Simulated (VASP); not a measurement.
# CaNi2 (I4/mmm) in VASP: single point with PBEsol

Aim: the single point of CaNi2 with PBEsol.

All numbers are computed with VASP 6.6.1; they aren't measurements. Logs are shortened: lines on timing, memory, paths and dates and some standing lists are left out, and cuts for length are marked.

## Step 1: The cell of the first run

The structure is tetragonal, space group I4/mmm (No. 139). Conventional cell: a = 3.990 Å, b = 3.990 Å, c = 9.290 Å, α = 90.00°, β = 90.00°, γ = 90.00°. Ni (site symmetry -4m2) has 4 Ni at 2.82 Å and 4 Ca at 3.06 Å within 3.7 Å. Ca (site symmetry 4/mmm) has 8 Ni at 3.06 Å and 4 Ca at 3.99 Å within 4.0 Å.

## Step 2: Single point, PBEsol

Contents of POSCAR:

```
CaNi2
1.0
    0.0000000000      3.9897860000      0.0000000000
    3.9897860000      0.0000000000      0.0000000000
    1.9948930000      1.9948930000     -4.6449690000
Ni Ca
2 1
Direct
    0.7500000000      0.2500000000      0.5000000000
    0.2500000000      0.7500000000      0.5000000000
    0.0000000000      0.0000000000      0.0000000000
```

Contents of INCAR.step1:

```
PREC = Accurate
ENCUT = 520
EDIFF = 1E-6
ISMEAR = 0
SIGMA = 0.0102
LREAL = False
LASPH = True
NELM = 120
ALGO = Normal
ISIF = 2
LWAVE = False
LCHARG = True
LMAXMIX = 4
GGA = PS
NBANDS = 22
GGA_COMPAT = False
NEDOS = 2001
LORBIT = 11
```

Contents of KPOINTS.step1:

```
Automatic mesh
0
Gamma
  7 7 7
```

Contents of INCAR.step2:

```
PREC = Accurate
ENCUT = 520
EDIFF = 1E-6
ISMEAR = -5
SIGMA = 0.0102
LREAL = False
LASPH = True
NELM = 120
ALGO = Normal
ISIF = 2
LWAVE = False
LCHARG = False
LMAXMIX = 4
GGA = PS
LORBIT = 10
NBANDS = 22
NEDOS = 1001
ICHARG = 11
GGA_COMPAT = False
```

Contents of KPOINTS.step2:

```
Automatic mesh
0
Gamma
  11 11 11
```

Potentials or basis: VASP PAW PBE potentials, release 64 (Ni, Ca_sv).

On the command line:

```sh
$ cat potpaw_PBE.64/Ni/POTCAR potpaw_PBE.64/Ca_sv/POTCAR > POTCAR
$ cp INCAR.step1 INCAR
$ cp KPOINTS.step1 KPOINTS
$ mpirun -np 1 vasp_std > vasp.out
$ cp INCAR.step2 INCAR
$ cp KPOINTS.step2 KPOINTS
$ mpirun -np 1 vasp_std > vasp.out
```

OUTCAR:

```text
PREC = Accurate
   ENCUT = 520
   EDIFF = 1E-6
   ISMEAR = -5
   LREAL = False
   LASPH = True
   NELM = 120
   ISIF = 2
   GGA = PS
   LORBIT = 10
   ICHARG = 11

 ion  position               nearest neighbor table
   1  0.750  0.250  0.500-   2 2.82   2 2.82   2 2.82   2 2.82   3 3.06   3 3.06   3 3.06   3 3.06

   2  0.250  0.750  0.500-   1 2.82   1 2.82   1 2.82   1 2.82   3 3.06   3 3.06   3 3.06   3 3.06

   3  0.000  0.000  0.000-   1 3.06   2 3.06   1 3.06   2 3.06   1 3.06   2 3.06   1 3.06   2 3.06

  LATTYP: Found a body centered tetragonal cell.
 ALAT       =     3.9897860000
 C/A-ratio  =     2.3284301464

  Lattice vectors:

 A1 = (  -1.9948930000,   1.9948930000,   4.6449690000)
 A2 = (   1.9948930000,  -1.9948930000,   4.6449690000)
 A3 = (   1.9948930000,   1.9948930000,  -4.6449690000)

Analysis of symmetry for initial positions (statically):
=====================================================================
 Subroutine PRICEL returns:
 Original cell was already a primitive cell.

 Routine SETGRP: Setting up the symmetry group for a
 body centered tetragonal supercell.

 Subroutine GETGRP returns: Found 16 space group operations
 (whereof 16 operations were pure point group operations)
 out of a pool of 16 trial point group operations.

The static configuration has the point symmetry D_4h.

Analysis of symmetry for dynamics (positions and initial velocities):
=====================================================================
 Subroutine PRICEL returns:
 Original cell was already a primitive cell.

 Routine SETGRP: Setting up the symmetry group for a
 body centered tetragonal supercell.

 Subroutine GETGRP returns: Found 16 space group operations
 (whereof 16 operations were pure point group operations)
 out of a pool of 16 trial point group operations.

The dynamic configuration has the point symmetry D_4h.

 Subroutine INISYM returns: Found 16 space group operations
 (whereof 16 operations are pure point group operations),
 and found     1 'primitive' translations

----------------------------------------------------------------------------------------

                                     Primitive cell

  volume of cell :      73.9404

  direct lattice vectors                    reciprocal lattice vectors
     0.000000000  3.989786000  0.000000000     0.000000000  0.250640009  0.107643345
     3.989786000  0.000000000  0.000000000     0.250640009  0.000000000  0.107643345
     1.994893000  1.994893000 -4.644969000     0.000000000  0.000000000 -0.215286690

  length of vectors
     3.989786000  3.989786000  5.434605153     0.272777389  0.272777389  0.215286690

  position of ions in fractional coordinates (direct lattice)
     0.750000000  0.250000000  0.500000000
     0.250000000  0.750000000  0.500000000
     0.000000000  0.000000000  0.000000000

  ion indices of the primitive-cell ions
   primitive index   ion index
                 1           1
                 2           2
                 3           3

----------------------------------------------------------------------------------------

 KPOINTS: Automatic mesh

Automatic generation of k-mesh.
 Grid dimensions read from file:
 generate k-points for:   11   11   11

 Generating k-lattice:

  Cartesian coordinates                     Fractional coordinates (reciprocal lattice)
     0.000000000  0.022785455  0.009785759     0.090909091  0.000000000  0.000000000
     0.022785455  0.000000000  0.009785759     0.000000000  0.090909091  0.000000000
     0.000000000  0.000000000 -0.019571517     0.000000000  0.000000000  0.090909091

  Length of vectors
     0.024797944  0.024797944  0.019571517

  Shift w.r.t. Gamma in fractional coordinates (k-lattice)
     0.000000000  0.000000000  0.000000000

 TETIRR: Found   3746 inequivalent tetrahedra from     7986

 Subroutine IBZKPT returns following result:
 ===========================================

 Found    126 irreducible k-points:

 Following reciprocal coordinates:
            Coordinates               Weight
  0.000000  0.000000  0.000000      1.000000
  0.090909  0.000000 -0.000000      8.000000
  0.181818  0.000000  0.000000      8.000000
  0.272727  0.000000 -0.000000      8.000000
  0.363636  0.000000  0.000000      8.000000
  0.454545  0.000000  0.000000      8.000000
[... 16 lines left out ...]
 -0.272727  0.181818  0.000000     16.000000
 -0.181818  0.181818  0.000000      4.000000
 [... further k-points ...]
   k-points           NKPTS =    126   k-points in BZ     NKDIM =    126   number of bands    NBANDS=     22
   number of dos      NEDOS =   1001   number of ions     NIONS =      3
   total plane-waves  NPLWV =  36000
   dimension x,y,z NGX =    30 NGY =   30 NGZ =   40
   dimension x,y,z NGXF=    60 NGYF=   60 NGZF=   80
   ions per type =               2   1
   NGX,Y,Z   is equivalent  to a cutoff of  12.50, 12.50, 12.24 a.u.
   NGXF,Y,Z  is equivalent  to a cutoff of  25.00, 25.00, 24.47 a.u.
 SYSTEM =  unknown system
   PREC   = accura    normal or accurate (medium, high low for compatibility)
   ISTART =      0    job   : 0-new  1-cont  2-samecut
   ICHARG =     11    charge: 1-file 2-atom 10-const
   ISPIN  =      1    spin polarized calculation?
   LNONCOLLINEAR =      F non collinear calculations
   LSORBIT =      F    spin-orbit coupling
   LASPH  =      T    aspherical Exc in radial PAW
   ENCUT  =  520.0 eV  38.22 Ry    6.18 a.u.   7.42  7.42 10.10*2*pi/ulx,y,z
   NELM   =    120;   NELMIN=  2; NELMDL=  0     # of ELM steps
   EDIFF  = 0.1E-05   stopping-criterion for ELM
   LREAL  =      F    real-space projection
   EDIFFG = 0.1E-04   stopping-criterion for IOM
   NSW    =      0    number of steps for IOM
   IBRION =     -1    ionic relax: 0-MD 1-quasi-New 2-CG
   NFREE  =      0    steps in history (QN), initial steepest desc. (CG)
   ISIF   =      2    stress and relaxation
   ISYM   =      2    0-nonsym 1-usesym 2-fastsym
   POTIM  = 0.5000    time-step for ionic-motion
   TEBEG  =    0.0;   TEEND  =   0.0 temperature during run
   PSTRESS=    0.0 pullay stress
   NELECT =      30.0000    total number of electrons
   NUPDOWN=      -1.0000    fix difference up-down
   EMIN   =  10.00;   EMAX   =-10.00  energy-range for DOS
   EFERMI =   0.00;   METHOD = LEGACY
   ISMEAR =    -5;   SIGMA  =   0.01  broadening in eV -4-tet -1-fermi 0-gaus
   EFERMI_NEDOS =   21; number of points for ismear=-14 and -15
   IALGO  =     38    algorithm
   IMIX   =      4    mixing-type and parameters
     AMIX     =   0.40;   BMIX     =  1.00
     AMIX_MAG =   1.60;   BMIX_MAG =  1.00
  volume/ion in A,a.u.               =      24.65       166.32
  Fermi-wavevector in a.u.,A,eV,Ry     =   1.211959  2.290270 19.984842  1.468844
  Thomas-Fermi vector in A             =   2.347458
   LORBIT       =     10    0 simple, 1 ext, 2 COOP (PROOUT), +10 PAW based schemes
   GGA     = PS    functional components
   LHFCALC =     F    Hartree Fock is set to
   AEXX    =    0.0000 exact exchange contribution
   IVDW    =     0    specifies the selected vdW correction
   LEPSILON=     F    determine dielectric tensor
   LRPA    =     F    only Hartree local field effects (RPA)
 non-spin polarized calculation
 Fermi weights with tetrahedron method with Bloechl corrections
  energy-cutoff  :      520.00
  volume of cell :       73.94
 maximum number of plane-waves:      2021
 NGX is ok and might be reduce to    30

 number of electron      30.0000006 magnetization

 Free energy of the ion-electron system (eV)
  ---------------------------------------------------
  ext. energy  EPLUGINS =         0.00000000
  ---------------------------------------------------
  free energy    TOTEN  =       -12.23983480 eV

  energy without entropy =      -12.23983480  energy(sigma->0) =      -12.23983480

 E-fermi :   2.4403     XC(G=0):  -9.2480

 val. band max:        2.4476375526   @ k =  -0.0909   0.0000   0.1818
 cond. band min:       2.4022980681   @ k =  -0.0909  -0.1818   0.3636
 fundamental gap:     -0.0453394845
 Fermi energy:         2.4403298320

 k-point     1 :       0.0000    0.0000    0.0000
  band No.  band energies     occupation
      1     -38.1138      2.00000
      2     -19.2127      2.00000
      3     -19.2127      2.00000
      4     -19.1361      2.00000
      5      -2.4147      2.00000
      6       0.9292      2.00000
[... 14 lines left out ...]
     21       7.2873      0.00000
     22       9.3215      0.00000

 k-point     2 :       0.0909    0.0000   -0.0000
  band No.  band energies     occupation
      1     -38.1135      2.00000
      2     -19.2179      2.00000
      3     -19.2123      2.00000
      4     -19.1358      2.00000
      5      -2.3151      2.00000
      6       0.9513      2.00000
[... 14 lines left out ...]
     21       7.2053      0.00000
     22       9.2772      0.00000

 k-point     3 :       0.1818    0.0000    0.0000
  band No.  band energies     occupation
      1     -38.1126      2.00000
      2     -19.2318      2.00000
      3     -19.2112      2.00000
      4     -19.1351      2.00000
      5      -2.0211      2.00000
      6       1.0123      2.00000
[... 14 lines left out ...]
     21       7.0097      0.00000
     22       8.9999      0.00000

 k-point     4 :       0.2727    0.0000   -0.0000
  band No.  band energies     occupation
      1     -38.1116      2.00000
      2     -19.2500      2.00000
      3     -19.2098      2.00000
      4     -19.1342      2.00000
      5      -1.5473      2.00000
      6       1.0843      2.00000
[... 14 lines left out ...]
     21       6.8148      0.00000
     22       8.5201      0.00000

 k-point     5 :       0.3636    0.0000    0.0000
  band No.  band energies     occupation
      1     -38.1106      2.00000
      2     -19.2666      2.00000
      3     -19.2085      2.00000
      4     -19.1333      2.00000
      5      -0.9221      2.00000
      6       1.0498      2.00000
[... 14 lines left out ...]
     21       6.7707      0.00000
     22       8.0785      0.00000

 k-point     6 :       0.4545    0.0000    0.0000
  band No.  band energies     occupation
      1     -38.1100      2.00000
      2     -19.2765      2.00000
      3     -19.2077      2.00000
      4     -19.1328      2.00000
      5      -0.2163      2.00000
      6       0.6386      2.00000
[... 14 lines left out ...]
     21       6.8717      0.00000
     22       7.8542      0.00000

 k-point     7 :       0.0909    0.0909   -0.0000
  band No.  band energies     occupation
      1     -38.1131      2.00000
      2     -19.2178      2.00000
      3     -19.2173      2.00000
      4     -19.1358      2.00000
      5      -2.1884      2.00000
      6       0.9662      2.00000
[... 324 lines left out ...]
      6       0.6242      2.00000
[... 14 lines left out ...]
     21       6.7106      0.00000
     22       7.8111      0.00000

 k-point    21 :      -0.4545    0.1818    0.0000
  band No.  band energies     occupation
      1     -38.1089      2.00000
      2     -19.2745      2.00000
      3     -19.2263      2.00000
      4     -19.1304      2.00000
      5      -0.1092      2.00000
      6       0.8226      2.00000
[... 14 lines left out ...]
     21       6.4447      0.00000
     22       7.9289      0.00000

 k-point    22 :      -0.3636    0.1818    0.0000
  band No.  band energies     occupation
      1     -38.1095      2.00000
      2     -19.2647      2.00000
      3     -19.2272      2.00000
      4     -19.1306      2.00000
      5      -0.7693      2.00000
      6       1.2052      2.00000
[... 14 lines left out ...]
     21       6.1909      0.00000
     22       8.3669      0.00000

 k-point    23 :      -0.2727    0.1818    0.0000
  band No.  band energies     occupation
      1     -38.1105      2.00000
      2     -19.2483      2.00000
      3     -19.2286      2.00000
      4     -19.1316      2.00000
      5      -1.3345      2.00000
      6       1.1876      2.00000
[... 14 lines left out ...]
     21       6.3309      0.00000
     22       9.0684      0.00000

 k-point    24 :      -0.1818    0.1818    0.0000
  band No.  band energies     occupation
      1     -38.1115      2.00000
      2     -19.2310      2.00000
      3     -19.2294      2.00000
      4     -19.1329      2.00000
      5      -1.7467      2.00000
      6       1.1176      2.00000
[... 14 lines left out ...]
     21       6.6094      0.00000
     22       9.2390      0.00000

 [... further k-points ...]

------------------------ aborting loop because EDIFF is reached ----------------------------------------

  FORCE on cell =-STRESS in cart. coord.  units (eV):
  Direction    XX          YY          ZZ          XY          YZ          ZX
  --------------------------------------------------------------------------------------
  -------------------------------------------------------------------------------------
  Total       -6.9550899     -6.9550899     -2.8917958      0.0000000     -0.0000000      0.0000000
  in kB     -150.7062646   -150.7062646    -62.6608357      0.0000000     -0.0000000      0.0000000
  external PRESSURE =    -121.3577883 kB  Pullay stress =       0.0000000 kB

 VOLUME and BASIS-vectors are now :
 -----------------------------------------------------------------------------
  energy-cutoff  :      520.00
  volume of cell :       73.94
      direct lattice vectors                 reciprocal lattice vectors
     0.000000000  3.989786000  0.000000000     0.000000000  0.250640009  0.107643345
     3.989786000  0.000000000  0.000000000     0.250640009  0.000000000  0.107643345
     1.994893000  1.994893000 -4.644969000     0.000000000  0.000000000 -0.215286690

 POSITION                                       TOTAL-FORCE (eV/Angst)
 -----------------------------------------------------------------------------------
      1.99489      3.98979     -2.32248        -0.000000      0.000000      0.000000
      3.98979      1.99489     -2.32248        -0.000000     -0.000000     -0.000000
      0.00000      0.00000      0.00000         0.000000     -0.000000      0.000000
 -----------------------------------------------------------------------------------
    total drift:                                0.000000     -0.000000     -0.000000

  FREE ENERGIE OF THE ION-ELECTRON SYSTEM (eV)
  ---------------------------------------------------
  free  energy   TOTEN  =       -12.2398347991 eV

  energy  without entropy=      -12.2398347991  energy(sigma->0) =      -12.23983480

 total charge

# of ion       s       p       d       tot
------------------------------------------
    1        0.440   0.149   8.364   8.954
    2        0.440   0.149   8.364   8.954
    3        2.059   5.833   0.221   8.113
--------------------------------------------------
tot          2.939   6.132  16.950  26.020
```

Wall time 2.8 min (1 thread of Intel Xeon Platinum 8259CL at 2.50GHz (Skylake/Cascade Lake), shared host); peak memory 0.32 GiB.

What came out:

- Valence electrons inside the program's atomic spheres: Ni 8.95; Ca 8.11

Caveat: the PAW data sets were made with another functional, which shifts forces and pressure a little; tetrahedron occupations give inexact forces and stress in metals. Spin polarisation is off, so any magnetic state and its effect on volume and gap are missing.
